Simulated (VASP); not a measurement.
# RbIrS3 (Pm-3m) in VASP: further runs

One crystal, RbIrS3, is run at these levels: PBEsol; tasks: single point, relaxation of cell and atoms.

Everything below comes from runs of VASP 6.6.1. Logs are shortened: lines on timing, memory, paths and dates and some standing lists are left out, and cuts for length are marked.

## (1) The structure

It takes space group Pm-3m (No. 221, cubic). The conventional cell has a = 4.739 Å, b = 4.739 Å, c = 4.739 Å, α = 90.00°, β = 90.00°, γ = 90.00°. Rb (site symmetry m-3m) has 12 S at 3.35 Å as nearest neighbours. Ir (site symmetry m-3m) is surrounded by 6 S at 2.37 Å. S (site symmetry 4/mmm) has 2 Ir at 2.37 Å as nearest neighbours.

The cell was built by a generator and needn't be a form met in nature.

## (2) Single point, PBEsol

The input, INCAR:

```
PREC = Accurate
ENCUT = 520
EDIFF = 1E-7
ISMEAR = -1
SIGMA = 0.02
LREAL = False
LASPH = True
NELM = 100
ALGO = Normal
ISIF = 2
LWAVE = False
LCHARG = True
GGA = PS
LELF = True
LVHAR = True
NBANDS = 26
```

The input, KPOINTS:

```
regular mesh
0
Gamma
  4 4 4
```

The input, POSCAR:

```
RbIrS3
1.0
    4.7393936700      0.0000000000      0.0000000000
    0.0000000000      4.7393936700      0.0000000000
    0.0000000000      0.0000000000      4.7393936700
Rb Ir S
1 1 3
Direct
    0.0000000000      0.0000000000      0.0000000000
    0.5000000000      0.5000000000      0.5000000000
    0.5000000000      0.5000000000      0.0000000000
    0.5000000000      0.0000000000      0.5000000000
    0.0000000000      0.5000000000      0.5000000000
```

Potentials or basis: VASP PAW PBE potentials, release 64 (Rb_sv, Ir, S).

The run is started by

```bash
cat potpaw_PBE.64/Rb_sv/POTCAR potpaw_PBE.64/Ir/POTCAR potpaw_PBE.64/S/POTCAR > POTCAR
mpirun -np 1 vasp_std > vasp.out
```

OUTCAR:

```text
PREC = Accurate
   ENCUT = 520
   EDIFF = 1E-7
   ISMEAR = -1
   LREAL = False
   LASPH = True
   NELM = 100
   ISIF = 2
   GGA = PS

 ion  position               nearest neighbor table
   1  0.000  0.000  0.000-   3 3.35   4 3.35   5 3.35   4 3.35   5 3.35   3 3.35   5 3.35   5 3.35
                             3 3.35   4 3.35   4 3.35   3 3.35   2 4.10   2 4.10   2 4.10   2 4.10
   2  0.500  0.500  0.500-   3 2.37   4 2.37   5 2.37   3 2.37   4 2.37   5 2.37   1 4.10   1 4.10
                             1 4.10   1 4.10   1 4.10   1 4.10   1 4.10   1 4.10
   3  0.500  0.500  0.000-   2 2.37   2 2.37   1 3.35   1 3.35   1 3.35   1 3.35
   4  0.500  0.000  0.500-   2 2.37   2 2.37   1 3.35   1 3.35   1 3.35   1 3.35
   5  0.000  0.500  0.500-   2 2.37   2 2.37   1 3.35   1 3.35   1 3.35   1 3.35

  LATTYP: Found a simple cubic cell.
 ALAT       =     4.7393936700

  Lattice vectors:

 A1 = (   4.7393936700,   0.0000000000,   0.0000000000)
 A2 = (   0.0000000000,   4.7393936700,   0.0000000000)
 A3 = (   0.0000000000,   0.0000000000,   4.7393936700)

Analysis of symmetry for initial positions (statically):
=====================================================================
 Subroutine PRICEL returns:
 Original cell was already a primitive cell.

 Routine SETGRP: Setting up the symmetry group for a
 simple cubic supercell.

 Subroutine GETGRP returns: Found 48 space group operations
 (whereof 48 operations were pure point group operations)
 out of a pool of 48 trial point group operations.

The static configuration has the point symmetry O_h .

Analysis of symmetry for dynamics (positions and initial velocities):
=====================================================================
 Subroutine PRICEL returns:
 Original cell was already a primitive cell.

 Routine SETGRP: Setting up the symmetry group for a
 simple cubic supercell.

 Subroutine GETGRP returns: Found 48 space group operations
 (whereof 48 operations were pure point group operations)
 out of a pool of 48 trial point group operations.

The dynamic configuration has the point symmetry O_h .

 Subroutine INISYM returns: Found 48 space group operations
 (whereof 48 operations are pure point group operations),
 and found     1 'primitive' translations

----------------------------------------------------------------------------------------

                                     Primitive cell

  volume of cell :     106.4556

  direct lattice vectors                    reciprocal lattice vectors
     4.739393670  0.000000000  0.000000000     0.210997454  0.000000000  0.000000000
     0.000000000  4.739393670  0.000000000     0.000000000  0.210997454  0.000000000
     0.000000000  0.000000000  4.739393670     0.000000000  0.000000000  0.210997454

  length of vectors
     4.739393670  4.739393670  4.739393670     0.210997454  0.210997454  0.210997454

  position of ions in fractional coordinates (direct lattice)
     0.000000000  0.000000000  0.000000000
     0.500000000  0.500000000  0.500000000
     0.500000000  0.500000000  0.000000000
     0.500000000  0.000000000  0.500000000
     0.000000000  0.500000000  0.500000000

  ion indices of the primitive-cell ions
   primitive index   ion index
                 1           1
                 2           2
                 3           3
                 4           4
                 5           5

----------------------------------------------------------------------------------------

 KPOINTS: regular mesh

Automatic generation of k-mesh.
 Grid dimensions read from file:
 generate k-points for:    4    4    4

 Generating k-lattice:

  Cartesian coordinates                     Fractional coordinates (reciprocal lattice)
     0.052749364  0.000000000  0.000000000     0.250000000  0.000000000  0.000000000
     0.000000000  0.052749364  0.000000000     0.000000000  0.250000000  0.000000000
     0.000000000  0.000000000  0.052749364     0.000000000  0.000000000  0.250000000

  Length of vectors
     0.052749364  0.052749364  0.052749364

  Shift w.r.t. Gamma in fractional coordinates (k-lattice)
     0.000000000  0.000000000  0.000000000

 Subroutine IBZKPT returns following result:
 ===========================================

 Found     10 irreducible k-points:

 Following reciprocal coordinates:
            Coordinates               Weight
  0.000000  0.000000  0.000000      1.000000
  0.250000  0.000000  0.000000      6.000000
  0.500000  0.000000  0.000000      3.000000
  0.250000  0.250000  0.000000     12.000000
  0.500000  0.250000  0.000000     12.000000
  0.500000  0.500000  0.000000      3.000000
  0.250000  0.250000  0.250000      8.000000
  0.500000  0.250000  0.250000     12.000000
  0.500000  0.500000  0.250000      6.000000
  0.500000  0.500000  0.500000      1.000000
   k-points           NKPTS =     10   k-points in BZ     NKDIM =     10   number of bands    NBANDS=     26
   number of dos      NEDOS =    301   number of ions     NIONS =      5
   total plane-waves  NPLWV =  46656
   dimension x,y,z NGX =    36 NGY =   36 NGZ =   36
   dimension x,y,z NGXF=    72 NGYF=   72 NGZF=   72
   ions per type =               1   1   3
   NGX,Y,Z   is equivalent  to a cutoff of  12.63, 12.63, 12.63 a.u.
   NGXF,Y,Z  is equivalent  to a cutoff of  25.26, 25.26, 25.26 a.u.
 SYSTEM =  unknown system
   PREC   = accura    normal or accurate (medium, high low for compatibility)
   ISTART =      0    job   : 0-new  1-cont  2-samecut
   ICHARG =      2    charge: 1-file 2-atom 10-const
   ISPIN  =      1    spin polarized calculation?
   LNONCOLLINEAR =      F non collinear calculations
   LSORBIT =      F    spin-orbit coupling
   LASPH  =      T    aspherical Exc in radial PAW
   ENCUT  =  520.0 eV  38.22 Ry    6.18 a.u.   8.81  8.81  8.81*2*pi/ulx,y,z
   NELM   =    100;   NELMIN=  2; NELMDL= -5     # of ELM steps
   EDIFF  = 0.1E-06   stopping-criterion for ELM
   LREAL  =      F    real-space projection
   EDIFFG = 0.1E-05   stopping-criterion for IOM
   NSW    =      0    number of steps for IOM
   IBRION =     -1    ionic relax: 0-MD 1-quasi-New 2-CG
   NFREE  =      0    steps in history (QN), initial steepest desc. (CG)
   ISIF   =      2    stress and relaxation
   ISYM   =      2    0-nonsym 1-usesym 2-fastsym
   POTIM  = 0.5000    time-step for ionic-motion
   TEBEG  =    0.0;   TEEND  =   0.0 temperature during run
   PSTRESS=    0.0 pullay stress
   NELECT =      36.0000    total number of electrons
   NUPDOWN=      -1.0000    fix difference up-down
   EMIN   =  10.00;   EMAX   =-10.00  energy-range for DOS
   EFERMI =   0.00;   METHOD = LEGACY
   ISMEAR =    -1;   SIGMA  =   0.02  broadening in eV -4-tet -1-fermi 0-gaus
   EFERMI_NEDOS =   21; number of points for ismear=-14 and -15
   IALGO  =     38    algorithm
   IMIX   =      4    mixing-type and parameters
     AMIX     =   0.40;   BMIX     =  1.00
     AMIX_MAG =   1.60;   BMIX_MAG =  1.00
  volume/ion in A,a.u.               =      21.29       143.68
  Fermi-wavevector in a.u.,A,eV,Ry     =   1.140564  2.155353 17.699623  1.300886
  Thomas-Fermi vector in A             =   2.277266
   LORBIT       =      0    0 simple, 1 ext, 2 COOP (PROOUT), +10 PAW based schemes
   GGA     = PS    functional components
   LHFCALC =     F    Hartree Fock is set to
   AEXX    =    0.0000 exact exchange contribution
   IVDW    =     0    specifies the selected vdW correction
   LEPSILON=     F    determine dielectric tensor
   LRPA    =     F    only Hartree local field effects (RPA)
 non-spin polarized calculation
  energy-cutoff  :      520.00
  volume of cell :      106.46
 maximum number of plane-waves:      2897
 NGX is ok and might be reduce to    36
   NGX = 17   NGY = 17   NGZ = 17

 number of electron      36.0000012 magnetization

 Free energy of the ion-electron system (eV)
  ---------------------------------------------------
  ext. energy  EPLUGINS =         0.00000000
  ---------------------------------------------------
  free energy    TOTEN  =       -24.44991790 eV

  energy without entropy =      -24.43951398  energy(sigma->0) =      -24.44471594

 E-fermi :   3.6875     XC(G=0): -10.1249

 val. band max:        3.6819139850   @ k =   0.2500   0.0000   0.0000
 cond. band min:       3.7975374570   @ k =   0.5000   0.5000   0.2500
 fundamental gap:      0.1156234720
 Fermi energy:         3.6874538070

 k-point     1 :       0.0000    0.0000    0.0000
  band No.  band energies     occupation
      1     -21.6197      2.00000
      2     -10.0205      2.00000
      3      -8.3904      2.00000
      4      -8.3904      2.00000
      5      -5.8738      2.00000
      6      -5.8738      2.00000
[... 18 lines left out ...]
     25       9.2758      0.00000
     26      10.5187      0.00000

 k-point     2 :       0.2500    0.0000    0.0000
  band No.  band energies     occupation
      1     -21.6164      2.00000
      2      -9.8626      2.00000
      3      -8.4136      2.00000
      4      -8.3739      2.00000
      5      -5.8511      2.00000
      6      -5.8511      2.00000
[... 18 lines left out ...]
     25      10.5105      0.00000
     26      10.5812      0.00000

 k-point     3 :       0.5000    0.0000    0.0000
  band No.  band energies     occupation
      1     -21.6131      2.00000
      2      -9.7135      2.00000
      3      -8.3790      2.00000
      4      -8.3572      2.00000
      5      -5.8281      2.00000
      6      -5.8281      2.00000
[... 166 lines left out ...]
 k-point     9 :       0.5000    0.5000    0.2500
  band No.  band energies     occupation
      1     -21.6051      2.00000
      2      -8.7014      2.00000
      3      -8.3947      2.00000
      4      -8.3947      2.00000
      5      -5.9200      2.00000
      6      -5.8608      2.00000
[... 18 lines left out ...]
     25      10.6399      0.00000
     26      12.1556      0.00000

 k-point    10 :       0.5000    0.5000    0.5000
  band No.  band energies     occupation
      1     -21.6027      2.00000
      2      -8.2906      2.00000
      3      -8.2906      2.00000
      4      -8.2906      2.00000
      5      -6.0499      2.00000
      6      -6.0499      2.00000
[... 18 lines left out ...]
     25       9.6137      0.00000
     26      12.4452      0.00000

------------------------ aborting loop because EDIFF is reached ----------------------------------------

  FORCE on cell =-STRESS in cart. coord.  units (eV):
  Direction    XX          YY          ZZ          XY          YZ          ZX
  --------------------------------------------------------------------------------------
  -------------------------------------------------------------------------------------
  Total        0.2184188      0.2184188      0.2184188      0.0000000      0.0000000     -0.0000000
  in kB        3.2872471      3.2872471      3.2872471      0.0000000      0.0000000     -0.0000000
  external PRESSURE =       3.2872471 kB  Pullay stress =       0.0000000 kB

 VOLUME and BASIS-vectors are now :
 -----------------------------------------------------------------------------
  energy-cutoff  :      520.00
  volume of cell :      106.46
      direct lattice vectors                 reciprocal lattice vectors
     4.739393670  0.000000000  0.000000000     0.210997454  0.000000000  0.000000000
     0.000000000  4.739393670  0.000000000     0.000000000  0.210997454  0.000000000
     0.000000000  0.000000000  4.739393670     0.000000000  0.000000000  0.210997454

 POSITION                                       TOTAL-FORCE (eV/Angst)
 -----------------------------------------------------------------------------------
      0.00000      0.00000      0.00000         0.000000      0.000000      0.000000
      2.36970      2.36970      2.36970         0.000000      0.000000      0.000000
      2.36970      2.36970      0.00000         0.000000      0.000000      0.000000
      2.36970      0.00000      2.36970         0.000000      0.000000      0.000000
      0.00000      2.36970      2.36970         0.000000      0.000000      0.000000
 -----------------------------------------------------------------------------------
    total drift:                                0.000000      0.000000      0.000000

  FREE ENERGIE OF THE ION-ELECTRON SYSTEM (eV)
  ---------------------------------------------------
  free  energy   TOTEN  =       -24.4499178972 eV

  energy  without entropy=      -24.4395139837  energy(sigma->0) =      -24.44471594
```

Wall time 18 s (1 thread of Intel Xeon 6975P-C (Granite Rapids), shared host); peak memory 0.21 GiB.

What came out:

```yaml
Free_energy: -24.4499 eV
Pressure: 0.3 GPa
Band_gap_on_the_k_mesh: none (metal or under the smearing width)
```

Levels at points of the mesh, in eV from the Fermi level:
```tsv
k point	band 16	band 17	band 18	band 19	band 20	band 21
(0.00, 0.00, 0.00)	-1.09	-1.09	-1.09	-0.28	-0.28	-0.28
(0.50, 0.00, 0.00)	-1.12	-0.75	-0.75	0.46	0.46	0.75
(0.50, 0.50, 0.00)	-0.34	-0.04	0.28	0.29	0.29	5.69
(0.50, 0.50, 0.50)	0.30	0.34	0.34	0.34	5.12	5.73
```

Caveat: the PAW data sets were made with another functional, which shifts forces and pressure a little. The run has no spin-orbit coupling, so splittings on Ir are missing.

[end of part 1 of 2]
